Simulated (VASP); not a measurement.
# A VASP study of MnS (Alabandite) (AM05 + U): structure first, properties next, part 9 of 10

Aim: relax MnS (Alabandite), then compute properties on the relaxed cell. The start is a cell from a database of measured crystal structures.

VASP 6.6.1, plane waves and PAW; the level of theory is named at each step.

Still holding for the runs below: The magnetic order is the lowest of the few collinear ones that converged above; longer or canted patterns were not tried. The cell is doubled for it, so bands and modes from the zone boundary of the chemical cell fold onto Γ and the labels are those of the larger cell.

So far. Step 9 (Density of states (AM05 + U)): The gap on this mesh is 2.45 eV, over the 2.31 eV of the band run, since this mesh misses a band edge. In the top eV of the valence band the largest shares in the PAW spheres are S p 42 % and Mn d 22 %; in the lowest eV of the conduction band, Mn d 46 % and Mn s 9 %. The rest lies in smaller channels or between the spheres. The relaxed cell has a = 3.687, c = 8.995 Å (conventional setting).

### 11. Vibrations at Γ (AM05 + U)

Level of this step: AM05, DFT+U (Mn d 5 eV), spin-polarised from an antiferromagnetic start; plane waves and PAW (Mn_pv, S) (VASP).

Zone-centre modes test whether the atoms sit at a minimum within this cell. IBRION = 6 takes the force constants from differences of forces between displaced cells, so the forces must be tight.

File INCAR:

```
SYSTEM = MnS
PREC = Accurate
ENCUT = 400
EDIFF = 1E-08
NELM = 100
ISMEAR = 0
SIGMA = 0.05
LREAL = .FALSE.
ALGO = Normal
GGA = AM
NBANDS = 27
ISPIN = 2
MAGMOM = 4.547 -4.547 0 0
LDAU = .TRUE.
LDAUTYPE = 2
LDAUL = 2 -1
LDAUU = 5 0
LDAUJ = 0 0
LDAUPRINT = 1
LASPH = .TRUE.
LMAXMIX = 4
LORBIT = 11
LWAVE = .FALSE.
LCHARG = .FALSE.
KPAR = 4
IBRION = 6
NFREE = 2
POTIM = 0.015
ISIF = 2
NSW = 1
```

File POSCAR:

```
MnS
1.0
    0.0000000000      2.6069412268      2.6069412268
    2.6069412268      0.0000000000      2.6069412268
    5.2002413406      5.2002413406      0.0136411129
Mn S
2 2
Direct
    0.0000000000      0.0000000000      0.0000000000
    0.0000000000      0.0000000000      0.5000000000
    0.5000000000      0.5000000000      0.2500000000
    0.5000000000      0.5000000000      0.7500000000
```

File KPOINTS:

```
Automatic mesh
0
Gamma
6 6 6
0 0 0
```

The projector-augmented-wave data sets are Mn_pv and S (PBE family, release 64).

Launch:

```sh
> mpirun -np 4 vasp_std
```

The log of the run:

```text
[... set-up lines as in an earlier step ...]
 entering main loop
       N       E                     dE             d eps       ncg     rms          rms(c)
[... 13 cycles as in an earlier step ...]
DAV:  14    -0.259428204626E+02   -0.46101E-05   -0.41703E-06  4035   0.189E-02    0.816E-03
DAV:  15    -0.259428220191E+02   -0.15564E-05   -0.31252E-06  3786   0.141E-02    0.462E-03
DAV:  16    -0.259428222095E+02   -0.19048E-06   -0.68875E-07  4203   0.629E-03    0.394E-03
DAV:  17    -0.259428221531E+02    0.56385E-07   -0.30550E-08  3449   0.115E-03    0.119E-03
DAV:  18    -0.259428222155E+02   -0.62333E-07   -0.60657E-08  4145   0.121E-03    0.447E-04
DAV:  19    -0.259428221146E+02    0.10092E-06   -0.65564E-09  2570   0.916E-04    0.190E-04
DAV:  20    -0.259428221182E+02   -0.36689E-08   -0.29157E-09  1947   0.343E-04
   1 F= -.25942822E+02 E0= -.25942822E+02  d E =-.817247E-16  mag=     0.0000
 Found     2 degrees of freedom:
 Finite differences POTIM= 0.01500 DOF=   2
 bond charge predicted
       N       E                     dE             d eps       ncg     rms          rms(c)
DAV:   1    -0.259141071389E+02    0.28715E-01   -0.14265E+00 10227   0.226E+01    0.104E+00
DAV:   2    -0.259407128138E+02   -0.26606E-01   -0.20589E-01  7549   0.287E+00    0.437E-01
DAV:   3    -0.259423366146E+02   -0.16238E-02   -0.61056E-03  8307   0.616E-01    0.110E-01
DAV:   4    -0.259423555004E+02   -0.18886E-04   -0.34293E-04  9265   0.119E-01    0.689E-02
DAV:   5    -0.259423432665E+02    0.12234E-04   -0.19319E-05  9865   0.688E-02    0.404E-02
DAV:   6    -0.259423408905E+02    0.23760E-05   -0.15616E-05 10250   0.594E-02    0.104E-02
DAV:   7    -0.259423414009E+02   -0.51039E-06   -0.39496E-06  7769   0.143E-02    0.761E-03
DAV:   8    -0.259423413690E+02    0.31910E-07   -0.27882E-07  9987   0.472E-03    0.357E-03
DAV:   9    -0.259423413735E+02   -0.45375E-08   -0.73788E-08  8892   0.409E-03
   2 F= -.25942341E+02 E0= -.25942341E+02  d E =-.773478E-16  mag=    -0.0000
[...]
3 F= -.25942341E+02 E0= -.25942341E+02  d E =-.773091E-16  mag=    -0.0000
[...]
4 F= -.25942356E+02 E0= -.25942356E+02  d E =-.286982E-18  mag=    -0.0000
 Finite differences progress:
  Degree of freedom:   2/  2
  Displacement:        1/  2
  Total:               3/  4
 bond charge predicted
       N       E                     dE             d eps       ncg     rms          rms(c)
DAV:   1    -0.259400096602E+02    0.23459E-02   -0.74674E-01  8202   0.302E+00    0.411E-01
DAV:   2    -0.259425224514E+02   -0.25128E-02   -0.29235E-02  8142   0.102E+00    0.234E-01
DAV:   3    -0.259424257440E+02    0.96707E-04   -0.62076E-04  8975   0.190E-01    0.125E-01
DAV:   4    -0.259423723624E+02    0.53382E-04   -0.11169E-04  8180   0.569E-02    0.715E-02
DAV:   5    -0.259423547121E+02    0.17650E-04   -0.10312E-04  8680   0.554E-02    0.236E-02
DAV:   6    -0.259423554755E+02   -0.76336E-06   -0.15952E-05  7902   0.287E-02    0.112E-02
DAV:   7    -0.259423555626E+02   -0.87173E-07   -0.88724E-07  8788   0.719E-03    0.651E-03
DAV:   8    -0.259423555655E+02   -0.28685E-08   -0.75652E-08  8451   0.197E-03
   5 F= -.25942356E+02 E0= -.25942356E+02  d E =-.286063E-18  mag=     0.0000
 Finite differences progress:
  Degree of freedom:   2/  2
  Displacement:        2/  2
  Total:               4/  4
```

Run time: 4.2 min. Hardware: 4 MPI ranks of AMD EPYC 7R43, shared host; peak memory 1.3 GiB; 17 min of CPU time.

Parts of OUTCAR (step 11):

```text
   NELECT =      38.0000    total number of electrons

atom =   1  type =  1  l = 2

 onsite density matrix

spin component  1

  0.9353 -0.0001 -0.0008 -0.0001  0.0001
 -0.0001  0.9353 -0.0004  0.0001  0.0007
 -0.0008 -0.0004  0.9566 -0.0003 -0.0001
 -0.0001  0.0001 -0.0003  0.9353 -0.0007
  0.0001  0.0007 -0.0001 -0.0007  0.9567

spin component  2

  0.0149  0.0000  0.0009 -0.0000  0.0002
  0.0000  0.0147  0.0004 -0.0000 -0.0007
  0.0009  0.0004  0.0801  0.0006 -0.0006
 -0.0000 -0.0000  0.0006  0.0149  0.0007
  0.0002 -0.0007 -0.0006  0.0007  0.0807

 occupancies and eigenvectors

  o =  0.0147  v =  0.0000  0.0000  0.0000  0.0000  0.0000  0.0421 -0.9982  0.0060 -0.0421 -0.0105      0.0000  0.0000  0.0000  0.0000  0.0000  0.0000  0.0000  0.0000  0.0000  0.0000
  o =  0.0148  v =  0.0000  0.0000  0.0000  0.0000  0.0000 -0.7070  0.0000  0.0165 -0.7070  0.0095      0.0000  0.0000  0.0000  0.0000  0.0000  0.0000  0.0000  0.0000  0.0000  0.0000
  o =  0.0149  v =  0.0000  0.0000  0.0000  0.0000  0.0000  0.7058  0.0594 -0.0033 -0.7058  0.0057      0.0000  0.0000  0.0000  0.0000  0.0000  0.0000  0.0000  0.0000  0.0000  0.0000
  o =  0.0798  v =  0.0000  0.0000  0.0000  0.0000  0.0000 -0.0135 -0.0000 -0.8659 -0.0135 -0.4999      0.0000  0.0000  0.0000  0.0000  0.0000  0.0000  0.0000  0.0000  0.0000  0.0000
  o =  0.0811  v =  0.0000  0.0000  0.0000  0.0000  0.0000  0.0042  0.0124  0.5000 -0.0042 -0.8659      0.0000  0.0000  0.0000  0.0000  0.0000  0.0000  0.0000  0.0000  0.0000  0.0000
  o =  0.9352  v = -0.7064 -0.0000 -0.0377 -0.7064 -0.0218  0.0000  0.0000  0.0000  0.0000  0.0000      0.0000  0.0000  0.0000  0.0000  0.0000  0.0000  0.0000  0.0000  0.0000  0.0000
  o =  0.9352  v = -0.4350 -0.7870 -0.0238  0.4350  0.0413  0.0000  0.0000  0.0000  0.0000  0.0000      0.0000  0.0000  0.0000  0.0000  0.0000  0.0000  0.0000  0.0000  0.0000  0.0000
  o =  0.9355  v =  0.5571 -0.6158  0.0001 -0.5571 -0.0001  0.0000  0.0000  0.0000  0.0000  0.0000      0.0000  0.0000  0.0000  0.0000  0.0000  0.0000  0.0000  0.0000  0.0000  0.0000
  o =  0.9567  v = -0.0308  0.0000  0.8652 -0.0308  0.4995  0.0000  0.0000  0.0000  0.0000  0.0000      0.0000  0.0000  0.0000  0.0000  0.0000  0.0000  0.0000  0.0000  0.0000  0.0000
  o =  0.9568  v =  0.0208  0.0374 -0.4994 -0.0208  0.8650  0.0000  0.0000  0.0000  0.0000  0.0000      0.0000  0.0000  0.0000  0.0000  0.0000  0.0000  0.0000  0.0000  0.0000  0.0000

atom =   2  type =  1  l = 2

 onsite density matrix

spin component  1

  0.0146 -0.0000  0.0007  0.0000 -0.0002
 -0.0000  0.0148  0.0004  0.0000 -0.0007
  0.0007  0.0004  0.0800  0.0002  0.0005
  0.0000  0.0000  0.0002  0.0146  0.0007
 -0.0002 -0.0007  0.0005  0.0007  0.0794

spin component  2

  0.9355 -0.0001 -0.0008 -0.0001 -0.0001
 -0.0001  0.9354 -0.0004  0.0001  0.0007
 -0.0008 -0.0004  0.9567 -0.0005  0.0001
 -0.0001  0.0001 -0.0005  0.9355 -0.0007
 -0.0001  0.0007  0.0001 -0.0007  0.9566

 occupancies and eigenvectors

  o =  0.0146  v = -0.6910 -0.2118  0.0071  0.6910 -0.0124  0.0000  0.0000  0.0000  0.0000  0.0000      0.0000  0.0000  0.0000  0.0000  0.0000  0.0000  0.0000  0.0000  0.0000  0.0000
  o =  0.0146  v = -0.7071  0.0000  0.0101 -0.7071  0.0058  0.0000  0.0000  0.0000  0.0000  0.0000      0.0000  0.0000  0.0000  0.0000  0.0000  0.0000  0.0000  0.0000  0.0000  0.0000
  o =  0.0148  v =  0.1499 -0.9772  0.0049 -0.1499 -0.0085  0.0000  0.0000  0.0000  0.0000  0.0000      0.0000  0.0000  0.0000  0.0000  0.0000  0.0000  0.0000  0.0000  0.0000  0.0000
  o =  0.0791  v =  0.0084  0.0126  0.4999 -0.0084 -0.8659  0.0000  0.0000  0.0000  0.0000  0.0000      0.0000  0.0000  0.0000  0.0000  0.0000  0.0000  0.0000  0.0000  0.0000  0.0000
  o =  0.0804  v = -0.0082 -0.0000 -0.8660 -0.0082 -0.5000  0.0000  0.0000  0.0000  0.0000  0.0000      0.0000  0.0000  0.0000  0.0000  0.0000  0.0000  0.0000  0.0000  0.0000  0.0000
[...]
5.203652  5.203652  2.617172    -0.323302   -0.323302    0.323302

   4 f  =    5.707121 THz    35.858901 2PiTHz  190.369079 cm-1    23.602747 meV
             X         Y         Z           dx          dy          dz
      0.000000  0.000000  0.000000    -0.054316   -0.274962   -0.329278
      2.600121  2.600121  0.006821    -0.054316   -0.274962   -0.329278
      2.603531  2.603531  2.610352     0.070277    0.355766    0.426044
      5.203652  5.203652  2.617172     0.070277    0.355766    0.426044

   5 f  =    5.707121 THz    35.858901 2PiTHz  190.369079 cm-1    23.602747 meV
             X         Y         Z           dx          dy          dz
      0.000000  0.000000  0.000000    -0.348858    0.221468   -0.127390
      2.600121  2.600121  0.006821    -0.348858    0.221468   -0.127390
      2.603531  2.603531  2.610352     0.451378   -0.286551    0.164827
      5.203652  5.203652  2.617172     0.451378   -0.286551    0.164827

   6 f  =    4.988771 THz    31.345371 2PiTHz  166.407478 cm-1    20.631888 meV
             X         Y         Z           dx          dy          dz
      0.000000  0.000000  0.000000     0.000000    0.000000   -0.000000
      2.600121  2.600121  0.006821    -0.000000   -0.000000   -0.000000
      2.603531  2.603531  2.610352     0.227089    0.346154    0.573243
      5.203652  5.203652  2.617172    -0.227089   -0.346154   -0.573243

   7 f  =    4.988771 THz    31.345371 2PiTHz  166.407478 cm-1    20.631888 meV
             X         Y         Z           dx          dy          dz
      0.000000  0.000000  0.000000     0.000000    0.000000    0.000000
      2.600121  2.600121  0.006821    -0.000000   -0.000000   -0.000000
      2.603531  2.603531  2.610352    -0.530814    0.462072   -0.068742
      5.203652  5.203652  2.617172     0.530814   -0.462072    0.068742

   8 f  =    3.914879 THz    24.597913 2PiTHz  130.586322 cm-1    16.190633 meV
             X         Y         Z           dx          dy          dz
      0.000000  0.000000  0.000000     0.432402   -0.547518   -0.115116
      2.600121  2.600121  0.006821    -0.432402    0.547518    0.115116
      2.603531  2.603531  2.610352    -0.000000    0.000000    0.000000
      5.203652  5.203652  2.617172    -0.000000    0.000000   -0.000000

   9 f  =    3.914879 THz    24.597913 2PiTHz  130.586322 cm-1    16.190633 meV
             X         Y         Z           dx          dy          dz
      0.000000  0.000000  0.000000    -0.382572   -0.183185   -0.565758
      2.600121  2.600121  0.006821     0.382572    0.183185    0.565758
      2.603531  2.603531  2.610352    -0.000000    0.000000    0.000000
      5.203652  5.203652  2.617172     0.000000   -0.000000    0.000000

  10 f/i=    0.027433 THz     0.172368 2PiTHz    0.915075 cm-1     0.113455 meV
             X         Y         Z           dx          dy          dz
      0.000000  0.000000  0.000000    -0.323302   -0.323302    0.323302
      2.600121  2.600121  0.006821    -0.323302   -0.323302    0.323302
      2.603531  2.603531  2.610352    -0.249284   -0.249284    0.249284
      5.203652  5.203652  2.617172    -0.249284   -0.249284    0.249284

  11 f/i=    0.031886 THz     0.200348 2PiTHz    1.063614 cm-1     0.131871 meV
             X         Y         Z           dx          dy          dz
      0.000000  0.000000  0.000000     0.049308    0.368649    0.417957
      2.600121  2.600121  0.006821     0.049308    0.368649    0.417957
      2.603531  2.603531  2.610352     0.038109    0.284919    0.323028
      5.203652  5.203652  2.617172     0.038109    0.284919    0.323028

  12 f/i=    0.031886 THz     0.200348 2PiTHz    1.063614 cm-1     0.131871 meV
             X         Y         Z           dx          dy          dz
      0.000000  0.000000  0.000000    -0.454147    0.269776   -0.184372
      2.600121  2.600121  0.006821    -0.454147    0.269776   -0.184372
      2.603531  2.603531  2.610352    -0.350998    0.208503   -0.142496
      5.203652  5.203652  2.617172    -0.350998    0.208503   -0.142496

 ELASTIC MODULI CONTR FROM IONIC RELAXATION (kBar)
 Direction    XX          YY          ZZ          XY          YZ          ZX
 --------------------------------------------------------------------------------
 XX           0.0000      0.0000      0.0000      0.0000      0.0000      0.0000
 YY           0.0000      0.0000      0.0000      0.0000      0.0000      0.0000
 ZZ           0.0000      0.0000      0.0000      0.0000      0.0000      0.0000
 XY           0.0000      0.0000      0.0000      0.0000      0.0000      0.0000
 YZ           0.0000      0.0000      0.0000      0.0000      0.0000      0.0000
 ZX           0.0000      0.0000      0.0000      0.0000      0.0000      0.0000
 --------------------------------------------------------------------------------

[... 10 parts as in an earlier step ...]

[... 13 further parts left out ...]
[key lines of the parts left out:]
E-fermi :   6.0386
```

CONTCAR:

```
MnS
   1.00000000000000
     0.0000000000000000    2.6069412268000001    2.6069412268000001
     2.6069412268000001    0.0000000000000000    2.6069412268000001
     5.2002413405999999    5.2002413405999999    0.0136411129000000
  Mn              S
     2     2
Direct
     0.0000000000000000    0.0000000000000000    0.0000000000000000
     0.0000000000000000    0.0000000000000000    0.5000000000000000
     0.5028807131231556    0.4971268434747736    0.2485558651394300
     0.5000000000000000    0.5000000000000000    0.7500000000000000
```

The last energy, forces, stress and levels in OUTCAR belong to the last displaced cell, not to the cell of POSCAR.

This step gave:

- pressure of the cell: 0.03387 GPa
- largest force of the cell: 0 eV/Å

Transverse limit, no LO-TO splitting. Modes at Γ, with each element's share of the kinetic energy:

| mode | frequency (cm⁻¹) | Mn % | S % |
| --- | --- | --- | --- |
| 1 | -1.1 | 63 | 37 |
| 2 | -1.1 | 63 | 37 |
| 3 | -0.9 | 63 | 37 |
| 4 | 130.6 | 100 | 0 |
| 5 | 130.6 | 100 | 0 |
| 6 | 166.4 | 0 | 100 |
| 7 | 166.4 | 0 | 100 |
| 8 | 190.4 | 37 | 63 |
| 9 | 190.4 | 37 | 63 |
| 10 | 205.7 | 37 | 63 |
| 11 | 221.1 | 100 | 0 |
| 12 | 289.6 | 0 | 100 |

Displacements in mode 5 (130.6 cm⁻¹), the largest set to 1:
```
Mn1  0.79 -1.00 -0.21
Mn2 -0.79  1.00  0.21
S3   0.00  0.00  0.00
S4   0.00  0.00  0.00
```

Displacements in mode 10 (205.7 cm⁻¹), the largest set to 1:
```
Mn1  0.59  0.59 -0.59
Mn2  0.59  0.59 -0.59
S3  -1.00 -1.00  1.00
S4  -1.00 -1.00  1.00
```

The three acoustic modes lie within 1.1 cm⁻¹ of zero, and all others are real.

(Continued in part 10 of 10.)

[Lines on the potential files, build, host, timing and source positions are cut from VASP's logs without a mark.]

[Logs are printed without paths, hosts, clocks, repeated set-up lines and the standing remarks that a program may print on its own settings, such as how far it seeks lower states.]

[Hosts, paths, dates, database ids (printed as entryN), source tags and the programs' standing remarks are cut or masked in the printed files.]

[A measured line is paired with the nearest computed mode of its activity, which favours agreement.]

[In band tables of VASP the shares of atoms and orbitals are scaled to a sum of 1 inside the atoms' spheres.]
